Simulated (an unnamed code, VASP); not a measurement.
# TiSe2 in two plane-wave programs, part 2 of 2

Wanted: the spread between two codes on one cell, functional and k mesh. The cell is taken from a series of runs on this material, whose earlier steps may have relaxed, scaled, displaced or heated it; both programs get it as it stands.

VASP 6.6.1 and the unnamed code.

So far: Set-up; VASP: zone-centre phonons, PBE.

## Step 3: unnamed code: zone-centre phonons, PBE

Level of this step: the unnamed code beside VASP: Kohn-Sham DFT, plane waves, PBE (unnamed code).

The unnamed code runs on its PAW soft_1 files.

The same cell, functional and mesh now go to the unnamed code, which takes its cutoff from its data sets.

File input.yaml:

```yaml
crystal:
  lattice:
    - [3.5285033013, 0.0, 0.0]
    - [-1.7642516507, 3.0255183131, 0.0]
    - [0.0, 0.0, 30.46]
  atoms:
    - { symbol: Ti, position: [0.3328129384, 0.6656258767, 0.3282994091] }
    - { symbol: Se, position: [0.6669268641, 0.3338537283, 0.3812993371] }
    - { symbol: Se, position: [0.6669268641, 0.3338537283, 0.2752994811] }
  periodic: [true, true, false]
kpoints:
  mp_grid: { grid: [9, 9, 1] }
hamiltonian:
  xc: pbe
  pseudopotentials: { kind: paw, paw: { folder: soft_1 } }
scf:
  occupations: { method: fixed }
output:
  eigenvalues: true
phonons:
  method: dfpt
```

Launch:

```sh
$ dft run input.yaml --threads 4 --pin off --max-ram 16384MiB --backend cpu --events-out ev --progress --plain --runs-dir out
```

Numbers of over 12 decimals in the logs are rounded to 6 here.

The log of the run:

```text
Warning: crystal.symmetry: narrowed to the stabiliser of the run's FFT grids — unitary ops 4 → 2. A phonons.method: dfpt run fills in the rows of the dynamical matrix that it does not solve by its symmetry operations, which is exact only for operations that map its FFT grids onto themselves: filled in by any other, the frequencies could depend on the order in which like atoms are typed, or, by more than the grids' own error, on where the crystal sits among the grids' points. Excluded: 2 operations. The run can therefore solve more perturbations, solve them on more k-points, or both, and cost more. [rest of the remark cut]
Engine: dft, aarch64-unknown-linux-gnu
Pseudopotentials: kind: paw
Pseudopotential: Ti, paw, valence charge 12, recommended cutoff 420 eV (normal), soft_1/Ti.paw
Pseudopotential: Se, paw, valence charge 16, recommended cutoff 420 eV (normal), soft_1/Se.paw
Functional definition: PBE
  parameter kappa = 0.804
  parameter beta = 0.066725
  exchange = pbe_x(kappa = kappa, mu = beta*pi^2/3)
  correlation = pbe_c(beta = beta)
Crystal: 3 atoms, lattice volume = 325.177 Å³
Basis set: ecut = 420 eV, 6315 PW (Γ), exchange–correlation on 48×48×432 points (8 copies of the dense FFT grid, shifted against one another)
Bands: 27, of which v1, the nominal top of the filled ones, is band 22 counted from 1 (21 counted from 0)
Symmetry: 4 space group operations
k-points: 25 of 81 (irreducible under 2 space group operations, time reversal used)
Non-local potential: Ti, projectors of the file, l = 0: 3, l = 1: 2, l = 2: 3, l = 3: 1
Non-local potential: Se, projectors of the file, l = 0: 2, l = 1: 2, l = 2: 3, l = 3: 1
PAW form: soft (Blöchl's): semilocal exchange-correlation on the pseudo side does not see the compensation charge
PAW one-centre angular grid: Ti, 590 points (default); XC on 64 Gauss nodes
PAW one-centre angular grid: Se, 590 points (default); XC on 64 Gauss nodes
Initial density: superposition of atomic densities (neutral atoms: chi_scale 0, normalization atom)
Initial wavefunctions: pseudopotential atomic-orbital guess
Functional: x = pbe(κ = 0.804, μ = 0.219515), c = pbe(β = 0.066725)
SCF iter   1: F=—  HF=-13441.308252 eV  |F-HF|=—  |Δ(HF+E_count)|=         —  Δρ=2.30e-2  dr2=2.08e0  ethr=3.10e-3  ⟨swp⟩=6.0  Hψ=2810  notcnv=0  defer=52
preconditioner: auto → Resta (q_TF=auto, 1.955 Å⁻¹)  ε∞=2.2  [insulator: Δε(μ)=0.788 eV  Ē_g=7.406 eV  n_scr=18 (ndim 8)  ℏωp=8.2 eV  f_vac=0.764  ε∞_Penn≈2.2  vacuum switching on, ρ_ref=4.0e-3 e/Å³]
SCF iter   2: F=—  HF=-13441.256415 eV  |F-HF|=—  |Δ(HF+E_count)|=   5.18e-2  Δρ=2.49e-2  dr2=4.36e0  ethr=3.10e-3  ⟨swp⟩=4.2  Hψ=1627  notcnv=0  defer=58
SCF iter   3: F=—  HF=-13440.937665 eV  |F-HF|=—  |Δ(HF+E_count)|=   3.19e-1  Δρ=1.23e-2  dr2=7.45e-1  ethr=3.10e-3  ⟨swp⟩=3.9  Hψ=1189  notcnv=0  defer=63
SCF iter   4: F=—  HF=-13440.859653 eV  |F-HF|=—  |Δ(HF+E_count)|=   7.80e-2  Δρ=5.22e-3  dr2=1.14e-1  ethr=1.69e-3  ⟨swp⟩=2.3  Hψ=996  notcnv=0  defer=59
SCF iter   5: F=—  HF=-13440.851219 eV  |F-HF|=—  |Δ(HF+E_count)|=   8.43e-3  Δρ=9.36e-4  dr2=2.98e-3  ethr=2.60e-4  ⟨swp⟩=2.8  Hψ=956  notcnv=0  defer=70
SCF iter   6: F=—  HF=-13440.851672 eV  |F-HF|=—  |Δ(HF+E_count)|=   4.54e-4  Δρ=2.15e-4  dr2=1.22e-4  ethr=6.77e-6  ⟨swp⟩=3.0  Hψ=1350  notcnv=0  defer=75
SCF iter   7: F=—  HF=-13440.851715 eV  |F-HF|=—  |Δ(HF+E_count)|=   4.31e-5  Δρ=9.79e-5  dr2=4.10e-5  ethr=2.77e-7  ⟨swp⟩=3.8  Hψ=1439  notcnv=0  defer=75
SCF iter   8: F=—  HF=-13440.851713 eV  |F-HF|=—  |Δ(HF+E_count)|=   2.67e-6  Δρ=1.77e-5  dr2=7.46e-7  ethr=9.31e-8  ⟨swp⟩=3.3  Hψ=1382  notcnv=0  defer=70
SCF iter   9: F=—  HF=-13440.851766 eV  |F-HF|=—  |Δ(HF+E_count)|=   5.36e-5  Δρ=8.64e-6  dr2=1.98e-7  ethr=1.70e-9  ⟨swp⟩=2.9  Hψ=1324  notcnv=0  defer=71
SCF iter  10: F=—  HF=-13440.851766 eV  |F-HF|=—  |Δ(HF+E_count)|=   5.98e-8  Δρ=2.35e-6  dr2=2.58e-8  ethr=4.50e-10  ⟨swp⟩=3.0  Hψ=1314  notcnv=0  defer=69
SCF iter  11: F=—  HF=-13440.851766 eV  |F-HF|=—  |Δ(HF+E_count)|=  3.78e-10  Δρ=2.12e-7  dr2=2.26e-10  ethr=5.86e-11  ⟨swp⟩=2.9  Hψ=917  notcnv=0  defer=66
SCF iter  12: F=-13440.851766 eV  HF=-13440.851766 eV  |F-HF|=5.82e-11  |Δ(HF+E_count)|=  8.93e-10  Δρ=1.10e-7  dr2=8.26e-11  ethr=1.00e-12  ⟨swp⟩=22.1  Hψ=5998  notcnv=0
SCF 1 converged in 12 iterations: F = -13440.851766 eV  dr2 = 8.26e-11
  greatest PAW one-centre occupation: 1.000 electrons in one spin orbital (limit 2), on the Se atom at site 2 (counted from 0), in its partial waves of l = 2
DFPT response loops at Γ: preconditioner auto → none (the input reference at scf.mixing.eps_inf says where Resta's filter doesn't serve); β = 0.50; Broyden in place of MSR1
SCF converged after 12 iterations
Free energy (F): -13440.851766 eV
Harris-Foulkes:  -13440.851766 eV  (|F-HF|=5.82e-11)
Internal energy: -13440.851766 eV  (E = F + TS)
E sigma→0 (E₀):  -13440.851766 eV
Fermi energy:    -6.193294 eV
--- Per-component energies (eV) ---
  E_band       = -1581.956281
  E_kinetic    = 500.361394
  E_local      = -103647.513145  (includes V_loc(G=0)·N_el)
  E_nonlocal   = -648.876830
  E_hartree    = 51544.351425
  E_xc         = -286.455892
  E_vxc        = -326.261196  (∫ρ·V_xc dr)
  E_paw        = -5301.329629  (= ΣΔE_a)
  E_vpaw       = -548.369116  (= ΣTr[D̂ρ^β])
  E_aug_tail   = -0.000843  (compensation charges beyond the density's cutoff)
  E_ewald      = 44398.611753
  E_smearing   = -0.000000  (= −TS)
  E_closure    = 0.000000  (closes the sum)
  Σ components = -13440.851766   (vs F -13440.851766, Δ=0.00e0)
--- Band table (eV; the first three rows and the last of 25) ---
  k-point 0: bands = [... 18 lower, -7.0496, -6.7046, -6.2457, -6.1933, -4.6882, -3.1171, -3.0917, -2.9451, ... 1 higher]
  k-point 1: bands = [... 18 lower, -7.0494, -6.9779, -6.4582, -6.2219, -4.7982, -3.3781, -3.2345, -3.1274, ... 1 higher]
  k-point 2: bands = [... 18 lower, -7.7382, -6.9025, -6.8841, -6.4112, -5.1649, -3.5139, -3.4981, -3.3944, ... 1 higher]
  k-point 24: bands = [... 18 lower, -8.8506, -7.8110, -7.6722, -6.4731, -5.3366, -3.7675, -3.6332, -3.1496, ... 1 higher]
--- Phonons (Γ-DFPT): 9 representative perturbations + reference, on 25 of 81 k-points (Σ response iterations 43) ---
  ASR residual: 2.137e-4 → 0.000e0 eV/Å²; symmetrization residual: 8.537e-6 eV/Å²
  The last average, over the group as it would stand without the narrowing to the FFT grids, took up to 8.150e-6 eV/Å² of the zone centre's force constants
  ASR residual per site (eV/Å²): 2.14e-4 1.08e-4 1.15e-4
  Γ frequencies (cm⁻¹): 0.00 0.00 0.00 58.93 61.80 211.15 223.66 226.51 291.42
  non-analytic LO–TO correction: not included (Born effective charges unavailable; polar crystals: no LO–TO splitting at Γ)
```

Elapsed: 72 s, on 4 threads of Arm Neoverse V1, shared host; peak memory 1.2 GiB.

## Step 4: Side by side

Known differences besides the potentials themselves: fixed occupations in the unnamed code, narrow Gaussian smearing in VASP; the unnamed code cuts the interaction across the vacuum, VASP repeats the sheet without a dipole correction; the data sets hold 44 valence electrons in the unnamed code (on its PAW soft_1 files) and 24 in VASP; the cutoff is 420 eV in the unnamed code and 500 eV in VASP. Total energies have different zeros and are not compared.

The two programs side by side:

```tsv
quantity	unnamed code	VASP	difference
optical mode 1 (cm⁻¹)	58.9	59.6	-1.14 %
optical mode 2 (cm⁻¹)	61.8	62.3	-0.86 %
optical mode 3 (cm⁻¹)	211.2	211.6	-0.22 %
optical mode 4 (cm⁻¹)	223.7	224.7	-0.46 %
optical mode 5 (cm⁻¹)	226.5	227.4	-0.40 %
optical mode 6 (cm⁻¹)	291.4	292.7	-0.44 %
```

Modes are paired by rising frequency, not by their patterns, so a pair may set unlike modes beside each other; they are those without the splitting of longitudinal modes. Where the cell holds vacuum, a pressure given here is an average over it and none of the material.

## Step 5: What came out

| Item | Value |
| --- | --- |
| r.m.s. difference of the optical zone-centre modes, each program's sorted by frequency (zone-centre phonons, PBE) | 0.87 cm⁻¹ |
| difference in optical mode 1 (zone-centre phonons, PBE) | -1.1 % |

In words: The r.m.s. difference of the optical zone-centre modes, each program's sorted by frequency is 0.87 cm⁻¹ (zone-centre phonons, PBE). The data sets hold unlike numbers of valence electrons (44 in the unnamed code and 24 in VASP), so part of the differences may come from the potentials. Among the rows given in per cent, the largest difference of the zone-centre phonons, PBE pair is in optical mode 1, -1.1 %. How closely two codes agree says nothing of how well the functional describes the real material.

[Lines on the potential files, build, host, timing and source positions are cut from VASP's logs without a mark.]

[Logs are printed without paths, hosts, clocks, repeated set-up lines and the standing remarks that a program may print on its own settings, such as how far it seeks lower states.]

[Hosts, paths, dates, database ids (printed as entryN), source tags and the programs' standing remarks are cut or masked in the printed files.]

[VASP runs that did not converge can be left out without a line of their own.]
